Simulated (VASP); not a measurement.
# SnC2 (I4/mmm) in VASP: a series of runs, part 2 of 2

VASP 6.6.1. Earlier steps stand in the parts before.

## (3) Single point, LDA

This run uses another cell than the first one, of 16.74 Å³/atom, 1.392 times its volume.

File INCAR:

```
PREC = Accurate
ENCUT = 520
EDIFF = 1E-6
ISMEAR = 0
SIGMA = 0.02
LREAL = False
LASPH = True
NELM = 100
ALGO = Fast
ISIF = 2
LWAVE = False
LCHARG = False
NBANDS = 18
```

File KPOINTS:

```
Automatic mesh
0
Gamma
  12 12 12
```

File POSCAR:

```
SnC2
1.0
   -1.9707566055      1.9707566055      3.2330745128
    1.9707566055     -1.9707566055      3.2330745128
    1.9707566055      1.9707566055     -3.2330745128
Sn C
1 2
Direct
    0.0000000000      0.0000000000      0.0000000000
    0.5975338897      0.5975338897      0.0000000000
    0.4024661103      0.4024661103      0.0000000000
```

Potentials or basis: VASP PAW LDA potentials, release 64 (Sn_d, C).

Launch:

```bash
cat potpaw_LDA.64/Sn_d/POTCAR potpaw_LDA.64/C/POTCAR > POTCAR
mpirun -np 1 vasp_std > vasp.out
```

OUTCAR:

```text
PREC = Accurate
   ENCUT = 520
   EDIFF = 1E-6
   ISMEAR = 0
   LREAL = False
   LASPH = True
   NELM = 100
   ISIF = 2

 ion  position               nearest neighbor table
   1  0.000  0.000  0.000-   2 2.60   3 2.60   2 2.86   3 2.86   2 2.86   2 2.86   2 2.86   3 2.86
                             3 2.86   3 2.86
   2  0.598  0.598  0.000-   3 1.26   1 2.60   1 2.86   1 2.86   1 2.86   1 2.86
   3  0.402  0.402  0.000-   2 1.26   1 2.60   1 2.86   1 2.86   1 2.86   1 2.86

  LATTYP: Found a body centered tetragonal cell.
 ALAT       =     3.9415132110
 C/A-ratio  =     1.6405245091
[... 701 lines left out ...]
  Direction    XX          YY          ZZ          XY          YZ          ZX
  --------------------------------------------------------------------------------------
  -------------------------------------------------------------------------------------
  Total        0.0199976      0.0199976      0.1298341      0.0000000     -0.0000000      0.0000000
  in kB        0.6378917      0.6378917      4.1415014      0.0000000     -0.0000000      0.0000000
  external PRESSURE =       1.8057616 kB  Pullay stress =       0.0000000 kB

 VOLUME and BASIS-vectors are now :
 -----------------------------------------------------------------------------
  energy-cutoff  :      520.00
  volume of cell :       50.23
      direct lattice vectors                 reciprocal lattice vectors
    -1.970756606  1.970756606  3.233074513     0.000000000  0.253709666  0.154651555
     1.970756606 -1.970756606  3.233074513     0.253709666  0.000000000  0.154651555
     1.970756606  1.970756606 -3.233074513     0.253709666  0.253709666  0.000000000

 POSITION                                       TOTAL-FORCE (eV/Angst)
 -----------------------------------------------------------------------------------
      0.00000      0.00000      0.00000        -0.000000     -0.000000     -0.000000
      0.00000      0.00000      3.86374         0.000000      0.000000      0.092919
      0.00000      0.00000      2.60241        -0.000000     -0.000000     -0.092919
 -----------------------------------------------------------------------------------
    total drift:                               -0.000000     -0.000000     -0.000000

  FREE ENERGIE OF THE ION-ELECTRON SYSTEM (eV)
  ---------------------------------------------------
  free  energy   TOTEN  =       -20.1643085599 eV

  energy  without entropy=      -20.1643085599  energy(sigma->0) =      -20.16430856
```

stdout:

```text
POSCAR found type information on POSCAR SnC
 POSCAR found :  2 types and       3 ions
 scaLAPACK will be used
 LDA part: xc-table for (Slater(with rela. corr.)+CA(PZ))
 , standard interpolation
 POSCAR, INCAR and KPOINTS ok, starting setup
 FFT: planning ... GRIDC
 FFT: planning ... GRID_SOFT
 FFT: planning ... GRID
 WAVECAR not read
 entering main loop
WARNING in EDDRMM: call to ZHEGV failed, returncode =   6  3     17
WARNING in EDDRMM: call to ZHEGV failed, returncode =   6  3     17
```

Run time: 95 s. Hardware: 1 thread of Intel Xeon Platinum 8375C at 2.90GHz (Ice Lake), shared host; peak memory 0.26 GiB.

Results:

```yaml
Free_energy: -20.1643 eV
Pressure: 0.2 GPa
Largest_force: 0.093 eV/Å
Band_gap_on_the_k_mesh: 0.23 eV, indirect (least direct gap 1.01 eV)
```

Forces in eV/Å, atoms in the order of the input:
```
Sn   0.000  0.000  0.000
C    0.000  0.000  0.093
C    0.000  0.000 -0.093
```

Stress tensor (GPa, compression positive):
```
0.06 0.00 0.00
0.00 0.06 0.00
0.00 0.00 0.41
```

Levels at points of the mesh, in eV from the valence-band top:
| k point | band 7 | band 8 | band 9 | band 10 | band 11 | band 12 | band 13 | band 14 | band 15 | band 16 |
| --- | --- | --- | --- | --- | --- | --- | --- | --- | --- | --- |
| (0.00, 0.00, 0.00) | -7.92 | -4.88 | -3.90 | -3.90 | -0.42 | 2.18 | 2.18 | 2.57 | 4.46 | 4.46 |
| (0.50, 0.00, 0.00) | -9.00 | -4.73 | -4.69 | -3.71 | -0.93 | 0.51 | 1.57 | 2.08 | 4.53 | 7.36 |
| (0.50, 0.50, 0.00) | -6.93 | -6.53 | -6.17 | -5.11 | -1.27 | 0.23 | 3.86 | 4.04 | 4.05 | 4.41 |
| (0.50, 0.50, 0.50) | -8.05 | -6.36 | -4.87 | -4.87 | -1.94 | 3.89 | 4.65 | 4.65 | 4.88 | 4.88 |

Caveat: spin-orbit coupling is left out, which moves the levels of the heavy elements. A hybrid or GW would open this gap; LDA tends to underestimate it.

## (4) Relaxation of cell and atoms, LDA

This run uses another cell than the first one, of 16.74 Å³/atom, 1.392 times its volume.

File INCAR:

```
SYSTEM = SnC2
ALGO     = Fast           ! electronic algorithm
EDIFF    = 1E-6           ! SCF threshold, eV
EDIFFG   = -0.005         ! ionic threshold
ENCUT    = 600            ! plane-wave cutoff, eV
IBRION   = 2              ! ionic algorithm
ISIF     = 3              ! what is computed and relaxed
ISMEAR   = 0              ! smearing method
LASPH    = .True.         ! aspherical terms in the spheres
LCHARG   = .False.        ! write CHGCAR
LREAL    = .False.        ! projectors in reciprocal space
LWAVE    = .False.        ! write WAVECAR
NELM     = 100            ! most SCF steps
NSW      = 100            ! ionic steps
PREC     = Accurate       ! precision mode
SIGMA    = 0.02           ! smearing width, eV
```

File KPOINTS:

```
k-points
0
Gamma
  12 12 12
  0 0 0
```

File POSCAR:

```
SnC2
1.0
   -1.9706657144      1.9706657144      3.2327617929
    1.9706657144     -1.9706657144      3.2327617929
    1.9706657144      1.9706657144     -3.2327617929
Sn C
1 2
Direct
    0.0000000000      0.0000000000      0.0000000000
    0.5975894921      0.5975894921      0.0000000000
    0.4024105079      0.4024105079      0.0000000000
```

Potentials or basis: VASP PAW LDA potentials, release 64 (Sn_d, C).

Launch:

```bash
cat potpaw_LDA.64/Sn_d/POTCAR potpaw_LDA.64/C/POTCAR > POTCAR
mpirun -np 1 vasp_std > vasp.out
```

OUTCAR:

```text
SYSTEM = SnC2
   EDIFF = 1E-6
   EDIFFG = -0.005
   ENCUT = 600
   IBRION = 2
   ISIF = 3
   ISMEAR = 0
   LASPH = .True.
   LREAL = .False.
   NELM = 100
   NSW = 100
   PREC = Accurate

 ion  position               nearest neighbor table
   1  0.000  0.000  0.000-   2 2.60   3 2.60   2 2.86   3 2.86   2 2.86   2 2.86   2 2.86   3 2.86
                             3 2.86   3 2.86
   2  0.598  0.598  0.000-   3 1.26   1 2.60   1 2.86   1 2.86   1 2.86   1 2.86
   3  0.402  0.402  0.000-   2 1.26   1 2.60   1 2.86   1 2.86   1 2.86   1 2.86

  LATTYP: Found a body centered tetragonal cell.
 ALAT       =     3.9413314288
 C/A-ratio  =     1.6404414860

  Lattice vectors:

 A1 = (  -1.9706657144,   1.9706657144,   3.2327617929)
 A2 = (   1.9706657144,  -1.9706657144,   3.2327617929)
 A3 = (   1.9706657144,   1.9706657144,  -3.2327617929)

Analysis of symmetry for initial positions (statically):
=====================================================================
 Subroutine PRICEL returns:
 Original cell was already a primitive cell.

 Routine SETGRP: Setting up the symmetry group for a
 body centered tetragonal supercell.

 Subroutine GETGRP returns: Found 16 space group operations
 (whereof 16 operations were pure point group operations)
 out of a pool of 16 trial point group operations.

The static configuration has the point symmetry D_4h.

Analysis of symmetry for dynamics (positions and initial velocities):
=====================================================================
 Subroutine PRICEL returns:
 Original cell was already a primitive cell.

 Routine SETGRP: Setting up the symmetry group for a
 body centered tetragonal supercell.

 Subroutine GETGRP returns: Found 16 space group operations
 (whereof 16 operations were pure point group operations)
 out of a pool of 16 trial point group operations.

The dynamic configuration has the point symmetry D_4h.

 Subroutine INISYM returns: Found 16 space group operations
 (whereof 16 operations are pure point group operations),
 and found     1 'primitive' translations

----------------------------------------------------------------------------------------

                                     Primitive cell

[... 142 lines left out ...]
  free energy    TOTEN  =       -20.16720758 eV

  energy without entropy =      -20.16720758  energy(sigma->0) =      -20.16720758

------------------------ aborting loop because EDIFF is reached ----------------------------------------

  FORCE on cell =-STRESS in cart. coord.  units (eV):
  Direction    XX          YY          ZZ          XY          YZ          ZX
  --------------------------------------------------------------------------------------
  -------------------------------------------------------------------------------------
  Total        0.0093412      0.0093412      0.0573475      0.0000000      0.0000000      0.0000000
  in kB        0.2980244      0.2980244      1.8296376      0.0000000      0.0000000      0.0000000
  external PRESSURE =       0.8085621 kB  Pullay stress =       0.0000000 kB
[... 61 lines left out ...]
--------------------------------------- Ionic step        3  -------------------------------------------

 number of electron      22.0000005 magnetization

 Free energy of the ion-electron system (eV)
  ---------------------------------------------------
  ext. energy  EPLUGINS =         0.00000000
  ---------------------------------------------------
  free energy    TOTEN  =       -20.16721923 eV

  energy without entropy =      -20.16721923  energy(sigma->0) =      -20.16721923

 E-fermi :   5.8580     XC(G=0): -10.2511

 val. band max:        5.7320034427   @ k =  -0.1667   0.1667   0.1667
 cond. band min:       5.9533452903   @ k =   0.5000   0.5000   0.0000
 fundamental gap:      0.2213418475
 Fermi energy:         5.8579582262

 k-point     1 :       0.0000    0.0000    0.0000
  band No.  band energies     occupation
      1     -16.0437      2.00000
      2     -16.0141      2.00000
      3     -15.9673      2.00000
      4     -15.9673      2.00000
      5     -15.9545      2.00000
      6      -9.7707      2.00000
      7      -2.1856      2.00000
      8       0.8465      2.00000
      9       1.8372      2.00000
     10       1.8372      2.00000
     11       5.3059      2.00000
     12       7.9033      0.00000
     13       7.9033      0.00000
     14       8.3010      0.00000
[... 401 lines left out ...]
      2     -16.0193      2.00000
      3     -15.9718      2.00000
      4     -15.9595      2.00000
      5     -15.9416      2.00000
      6      -9.2095      2.00000
      7      -2.8912      2.00000
      8       0.1721      2.00000
      9       1.2839      2.00000
     10       2.0850      2.00000
     11       4.2177      2.00000
     12       7.0303      0.00000
     13       7.3804      0.00000
     14       8.2599      0.00000
     15       9.4349      0.00000

 [... further k-points ...]

------------------------ aborting loop because EDIFF is reached ----------------------------------------

  FORCE on cell =-STRESS in cart. coord.  units (eV):
  Direction    XX          YY          ZZ          XY          YZ          ZX
  --------------------------------------------------------------------------------------
  -------------------------------------------------------------------------------------
  Total        0.0085088      0.0085088     -0.0032771      0.0000000      0.0000000      0.0000000
  in kB        0.2714303      0.2714303     -0.1045407      0.0000000      0.0000000      0.0000000
  external PRESSURE =       0.1461066 kB  Pullay stress =       0.0000000 kB
[... 18 lines left out ...]
  FREE ENERGIE OF THE ION-ELECTRON SYSTEM (eV)
  ---------------------------------------------------
  free  energy   TOTEN  =       -20.1672192347 eV

  energy  without entropy=      -20.1672192347  energy(sigma->0) =      -20.16721923

 reached required accuracy - stopping structural energy minimisation
```

Wall time 4.1 min (1 thread of Intel Xeon Platinum 8375C at 2.90GHz (Ice Lake), shared host); peak memory 0.3 GiB.

Results:

- Free energy: -20.1672 eV
- Relaxed volume: 16.74 Å³/atom
- Relaxed cell: a = 4.269 Å, b = 4.269 Å, c = 4.269 Å, α = 125.01°, β = 125.01°, γ = 81.52°
- Space group after relaxing (to 0.05 Å): I4/mmm (No. 139)
- Energy gained by relaxing: 0.0 meV/atom
- Ionic steps: 3
- Pressure after relaxing: 0.0 GPa
- Band gap on the k mesh: 0.22 eV, indirect (least direct gap 1.01 eV)

Forces in eV/Å, atoms in the order of the input:
```
Sn   0.000  0.000  0.000
C    0.000  0.000 -0.002
C    0.000  0.000  0.002
```

Final structure:
```
Sn C
1.0
    -1.97070    1.97070    3.23309
     1.97070   -1.97070    3.23309
     1.97070    1.97070   -3.23309
Sn C
1 2
Direct
  0.00000 0.00000 0.00000
  0.59762 0.59762 0.00000
  0.40238 0.40238 0.00000
```

Levels at points of the mesh, in eV from the valence-band top:
```
           k point  band 8  band 9  band 10  band 11  band 12  band 13  band 14  band 15
(0.00, 0.00, 0.00)   -4.89   -3.89    -3.89    -0.43     2.17     2.17     2.57     4.46
(0.50, 0.00, 0.00)   -4.74   -4.69    -3.71    -0.93     0.50     1.56     2.07     4.52
(0.50, 0.50, 0.00)   -6.53   -6.17    -5.11    -1.27     0.22     3.86     4.06     4.40
(0.50, 0.50, 0.50)   -6.36   -4.87    -4.87    -1.94     3.89     4.64     4.64     4.91
```

Caveat: spin-orbit coupling is left out, which moves the levels of the heavy elements. A k mesh can miss the band edges.

## (5) The runs side by side

| task | cell | k mesh | cutoff (eV) | smearing | gap on the mesh (eV) | pressure (GPa) | relaxed volume (Å³/atom) | largest force (eV/Å) |
| --- | --- | --- | --- | --- | --- | --- | --- | --- |
| relaxation of cell and atoms | relaxed | 8 × 8 × 8 | 600 | gaussian 0.1 eV | 0.28 | 0.0 | 16.77 | 0.01 |
| single point | I4/mmm, 16.74 Å³/atom | 12 × 12 × 12 | 520 | gaussian 0.02 eV | 0.23 | 0.2 | - | 0.09 |
| relaxation of cell and atoms | relaxed | 12 × 12 × 12 | 600 | gaussian 0.02 eV | 0.22 | 0.0 | 16.74 | - |

Alike in all rows: level LDA; potentials or basis VASP PAW LDA potentials, release 64 (Sn_d, C); no spin polarisation.

Caveats: spin-orbit coupling is left out, which moves the levels of the heavy elements; the standard files for N, O and F lose accuracy on very short bonds (some runs); the volume moved by over 15 % at a fixed basis, so the end points are rough (some runs); the relaxation stopped at a loose force limit of 0.05 eV/Å, so its end isn't a converged minimum (some runs).

Absolute energies hang on the potentials; compare differences alone.
